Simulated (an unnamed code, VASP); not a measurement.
# Cross-check of PtSe2 between VASP and the unnamed code, part 2 of 2

One calculation is typed for both programs; each brings its own data sets. How far apart do they land? The cell is taken from a series of runs on this material, whose earlier steps may have relaxed, scaled, displaced or heated it; both programs get it as it stands.

VASP 6.6.1 and the unnamed code.

So far: The structure; the unnamed code: single point, LDA, pair 1; VASP: single point, LDA, pair 1; Comparison; Further runs; the unnamed code: single point, LDA, pair 2.

## (7) VASP: single point, LDA, pair 2

Level of this step: LDA; plane waves and PAW (Pt, Se) (VASP).

The same cell, functional (in two slightly different forms) and mesh now go to VASP, with its own data sets.

INCAR reads:

```
SYSTEM = PtSe2
PREC = Accurate
ENCUT = 400
EDIFF = 1E-06
NELM = 120
ISMEAR = 0
SIGMA = 0.01
LREAL = .FALSE.
ALGO = Normal
GGA = PW92
NBANDS = 28
LASPH = .TRUE.
LORBIT = 11
LWAVE = .FALSE.
LCHARG = .FALSE.
ISIF = 2
LDIPOL = .TRUE.
IDIPOL = 3
DIPOL = 0.5 0.5 0.5
LVHAR = .TRUE.
GGA_COMPAT = .FALSE.
EFERMI = MIDGAP
NELMDL = -8
KPAR = 2
```

POSCAR reads:

```
PtSe2
1.0
    3.7076076270      0.0000000000      0.0000000000
   -1.8538038135      3.2108823923      0.0000000000
    0.0000000000      0.0000000000     37.9000000000
Pt Se
2 4
Direct
    0.0000000000      0.0000000000      0.4372229916
    0.0000000000      0.0000000000      0.5627770084
    0.3333333333      0.6666666667      0.4704686262
    0.6666666667      0.3333333333      0.4032455286
    0.3333333333      0.6666666667      0.5967544714
    0.6666666667      0.3333333333      0.5295313738
```

KPOINTS reads:

```
Automatic mesh
0
Gamma
9 9 1
0 0 0
```

Potentials, in the order of the species: Pt and Se (LDA family, release 64).

Launch:

```
mpirun -np 2 vasp_std
```

Numbers of over 12 decimals in the logs are rounded to 6 here.

The program printed:

```text
[banner, memory and clock lines left out]
running    2 mpi-ranks, on    1 nodes
[...]
[... a notice as in an earlier step ...]

 LDA part: xc-table for (Slater(with rela. corr.)+PW92), standard interpolation
 POSCAR, INCAR and KPOINTS ok, starting setup
[...]
entering main loop
       N       E                     dE             d eps       ncg     rms          rms(c)
DAV:   1     0.337966502404E+03    0.33797E+03   -0.13443E+04   672   0.958E+02
DAV:   2     0.532244496151E+01   -0.33264E+03   -0.32240E+03  1032   0.207E+02
DAV:   3    -0.345705421857E+02   -0.39893E+02   -0.39384E+02   828   0.816E+01
DAV:   4    -0.355569568770E+02   -0.98641E+00   -0.97612E+00   856   0.141E+01
[...]
DAV:  20    -0.338564533151E+02    0.50386E-04   -0.62856E-05   760   0.317E-02    0.791E-02
DAV:  21    -0.338564372097E+02    0.16105E-04   -0.29592E-05   840   0.209E-02    0.352E-02
DAV:  22    -0.338564362656E+02    0.94407E-06   -0.26680E-06   616   0.676E-03
   1 F= -.33856436E+02 E0= -.33856436E+02  d E =-.412817E-87
```

Parts of OUTCAR (step 7):

```text
  Total        0.2948002      0.2948002      0.2896566      0.0000000      0.0000000      0.0000000
  in kB        1.0468416      1.0468416      1.0285765      0.0000000      0.0000000      0.0000000
  external PRESSURE =       1.0407532 kB  Pullay stress =       0.0000000 kB

 POSITION                                       TOTAL-FORCE (eV/Angst)
 -----------------------------------------------------------------------------------
      0.00000      0.00000     16.57075        -0.000000      0.000000     -0.042381
      0.00000      0.00000     21.32925         0.000000     -0.000000      0.042381
     -0.00000      2.14059     17.83076         0.000000     -0.000000     -0.006584
      1.85380      1.07029     15.28301         0.000000      0.000000     -0.023182
     -0.00000      2.14059     22.61699        -0.000000     -0.000000      0.023182
      1.85380      1.07029     20.06924        -0.000000      0.000000      0.006584
 -----------------------------------------------------------------------------------
    total drift:                                0.000000      0.000000     -0.000000

  FREE ENERGIE OF THE ION-ELECTRON SYSTEM (eV)
  ---------------------------------------------------
  free  energy   TOTEN  =       -33.8564362656 eV

  energy  without entropy=      -33.8564362656  energy(sigma->0) =      -33.85643627

[... 3 further parts left out ...]
[key lines of the parts left out:]
E-fermi :  -1.7309
```

## (8) Side by side

What differs besides the data sets and the points named for the pairs above, as far as they apply: fixed occupations in the unnamed code, narrow Gaussian smearing in VASP; the data sets hold 100 valence electrons in the unnamed code (on its default PAW (the set named soft_2) files) and 44 in VASP. Total energies have different zeros and are not compared.

Both answers:

```csv
quantity,unnamed code,VASP,difference
gap on the k mesh (eV),0.291,0.279,+0.012
```

The largest component of a force difference here is 39 meV/Å. A gap on the mesh is an upper bound, since the band edges may lie between its points; neither run holds spin-orbit coupling, which can move the band edges of a compound of Pt. VASP's last cycles still show a density residual of 4e-03, so its state may not be settled. Where the cell holds vacuum, a pressure given here is an average over it and none of the material.

## (9) VASP: single point, LDA, pair 3

A single point takes one fixed geometry, so differences don't come from the geometry; what else differs is listed under the comparison.

INCAR, as its differences from that of step 7:

```diff
@@ -5,4 +5,4 @@
 NELM = 120
-ISMEAR = 0
-SIGMA = 0.01
+ISMEAR = -1
+SIGMA = 0.02
 LREAL = .FALSE.
```

POSCAR is that of step 7.

KPOINTS reads:

```
Automatic mesh
0
Gamma
6 6 1
0 0 0
```

Launch:

```
mpirun -np 2 vasp_std
```

The program printed:

```text
[... set-up lines as in an earlier step ...]
 entering main loop
       N       E                     dE             d eps       ncg     rms          rms(c)
DAV:   1     0.340009414429E+03    0.34001E+03   -0.13416E+04   392   0.960E+02
DAV:   2     0.508668284543E+01   -0.33492E+03   -0.32606E+03   596   0.208E+02
DAV:   3    -0.347710105930E+02   -0.39858E+02   -0.39319E+02   512   0.818E+01
DAV:   4    -0.355864506624E+02   -0.81544E+00   -0.81175E+00   524   0.130E+01
[...]
DAV:  23    -0.339019280543E+02   -0.15534E-05   -0.34877E-07   248   0.252E-03    0.198E-02
DAV:  24    -0.339019291875E+02   -0.11333E-05   -0.11174E-06   276   0.425E-03    0.127E-02
DAV:  25    -0.339019293865E+02   -0.19898E-06   -0.37520E-07   260   0.261E-03
   1 F= -.33901929E+02 E0= -.33901929E+02  d E =-.205614E-07
```

OUTCAR, selected parts (step 9):

```text
  Total        0.2230112      0.2230112      0.1404198      0.0000000      0.0000000      0.0000000
  in kB        0.7919175      0.7919175      0.4986337      0.0000000      0.0000000      0.0000000
  external PRESSURE =       0.6941562 kB  Pullay stress =       0.0000000 kB

 POSITION                                       TOTAL-FORCE (eV/Angst)
 -----------------------------------------------------------------------------------
      0.00000      0.00000     16.57075        -0.000000     -0.000000     -0.003356
      0.00000      0.00000     21.32925        -0.000000      0.000000      0.003356
     -0.00000      2.14059     17.83076        -0.000000     -0.000000      0.040944
      1.85380      1.07029     15.28301         0.000000      0.000000     -0.039027
     -0.00000      2.14059     22.61699        -0.000000     -0.000000      0.039027
      1.85380      1.07029     20.06924         0.000000      0.000000     -0.040944
 -----------------------------------------------------------------------------------
    total drift:                               -0.000000     -0.000000     -0.000000

  FREE ENERGIE OF THE ION-ELECTRON SYSTEM (eV)
  ---------------------------------------------------
  free  energy   TOTEN  =       -33.9019293865 eV

  energy  without entropy=      -33.9019293659  energy(sigma->0) =      -33.90192938

[... 1 part as in an earlier step ...]

[... 2 further parts left out ...]
[key lines of the parts left out:]
E-fermi :  -1.8522
```

## (10) the unnamed code: single point, LDA, pair 3

The same cell, functional (in two slightly different forms), mesh and smearing now go to the unnamed code, which takes its cutoff from its data sets.

The cell is taken from a series of runs on this material, whose earlier steps may have relaxed, scaled, displaced or heated it; both programs get it as it stands.

input.yaml reads:

```yaml
crystal:
  lattice:
    - [3.707607627, 0.0, 0.0]
    - [-1.8538038135, 3.2108823923, 0.0]
    - [0.0, 0.0, 37.9]
  atoms:
    - { symbol: Pt, position: [0.0, 0.0, 0.4372229916] }
    - { symbol: Se, position: [0.3333333333, 0.6666666667, 0.4704686262] }
    - { symbol: Se, position: [0.6666666667, 0.3333333333, 0.4032455286] }
    - { symbol: Pt, position: [0.0, 0.0, 0.5627770084] }
    - { symbol: Se, position: [0.3333333333, 0.6666666667, 0.5967544714] }
    - { symbol: Se, position: [0.6666666667, 0.3333333333, 0.5295313738] }
  periodic: [true, true, false]
kpoints:
  mp_grid: { grid: [6, 6, 1] }
  band_path:
    path:
      - [0, 0, 0]
      - [0.5, 0, 0]
      - [0.3333333333333, 0.3333333333333, 0]
      - [0, 0, 0]
    npoints: 10
hamiltonian:
  xc: lda
scf:
  occupations: { method: fermi_dirac, width: 0.02 }
  n_extra_bands: 6
output:
  eigenvalues: true
  forces: true
  stress: true
  write_density: true
  write_potential: true
  elf: true
  volumetric_format: npy
```

Launch:

```
dft run input.yaml --threads 3 --pin off --max-ram 92160MiB --backend cuda --events-out ev --progress --plain --runs-dir out --devices 1 --max-vram 13GiB
```

The program printed:

```text
[...]
GPUs: using 1 of 1 available (devices: 1).
[...]
GPU FFT provider: cuFFT
GPU libraries: cuBLAS 13.8.2, cuFFT 12.4.0, cuSOLVER 12.3.4
Crystal: 6 atoms, lattice volume = 451.188 Å³
Basis set: ecut = 420 eV, 8827 PW (Γ)
Bands: 56, of which v1, the nominal top of the filled ones, is band 50 counted from 1 (49 counted from 0)
Symmetry: 12 space group operations
[...]
k-point 0: bands = [... 46 lower, -6.3817, -5.9793, -5.9793, -5.2287, -3.3238, -3.3238, -2.6763, -2.6763, ... 2 higher]
  k-point 1: bands = [... 46 lower, -6.4308, -6.1208, -6.0140, -5.3949, -4.1478, -3.7808, -3.7122, -2.9234, ... 2 higher]
  k-point 2: bands = [... 46 lower, -7.1796, -6.9896, -6.7790, -5.9648, -4.5409, -3.8055, -3.5273, -2.8938, ... 2 higher]
  k-point 6: bands = [... 46 lower, -7.3044, -7.3044, -6.8052, -6.8052, -4.6035, -4.6035, -3.2884, -3.2884, ... 2 higher]
[key lines of the parts left out:]
SCF converged after 8 iterations
Free energy (F): -46025.285541 eV
Fermi energy:    -4.930615 eV
P = ½ c Tr σ = 0.0029 N/m
```

Elapsed: 16 s, on 1 × NVIDIA H100 80GB HBM3 (shared by up to 6 runs) with 3 threads of AMD EPYC 7R13 (Zen 3), shared host; peak memory 1 GiB.

## (11) Comparison

What differs besides the data sets and the points named for the pairs above, as far as they apply: the data sets hold 100 valence electrons in the unnamed code (on its default PAW (the set named soft_2) files) and 44 in VASP. Total energies have different zeros and are not compared.

Both answers:

```csv
quantity,unnamed code,VASP,difference
gap on the k mesh (eV),0.625,0.604,+0.021
```

The largest component of a force difference here is 40 meV/Å. A gap on the mesh is an upper bound, since the band edges may lie between its points; neither run holds spin-orbit coupling, which can move the band edges of a compound of Pt. Where the cell holds vacuum, a pressure given here is an average over it and none of the material.

## (12) Summary of results

```json
{"r.m.s. force difference (single point, LDA, pair 1)": "18 meV/Å", "r.m.s. force difference (single point, LDA, pair 2)": "18 meV/Å", "r.m.s. force difference (single point, LDA, pair 3)": "19 meV/Å"}
```

The r.m.s. force difference is 19 meV/Å (single point, LDA, pair 3), beyond the 12 meV/Å picked in this series as the mark of a large difference. The data sets hold unlike numbers of valence electrons (50 in the unnamed code and 22 in VASP and 100 in the unnamed code and 44 in VASP), so part of the differences may come from the potentials. Single point, LDA, pair 1, VASP with the data sets Pt and Se_sv_GW and a cutoff of 620 eV: r.m.s. force difference goes from 18 to 10 meV/Å. What causes the difference of the single point, LDA, pair 2 pair stays open here. What causes the difference of the single point, LDA, pair 3 pair stays open here. Pairs 2 and 3 hold one cell, so they aren't independent. 2 further pairs of this series are not shown here. Such differences can come from data sets, numerical settings and the points named under the comparisons, not from the functional's error against experiment.

[Lines on the potential files, build, host, timing and source positions are cut from VASP's logs without a mark.]

[Logs are printed without paths, hosts, clocks, repeated set-up lines and the standing remarks that a program may print on its own settings, such as how far it seeks lower states.]

[Hosts, paths, dates, database ids (printed as entryN), source tags and the programs' standing remarks are cut or masked in the printed files.]

[VASP runs that did not converge can be left out without a line of their own.]
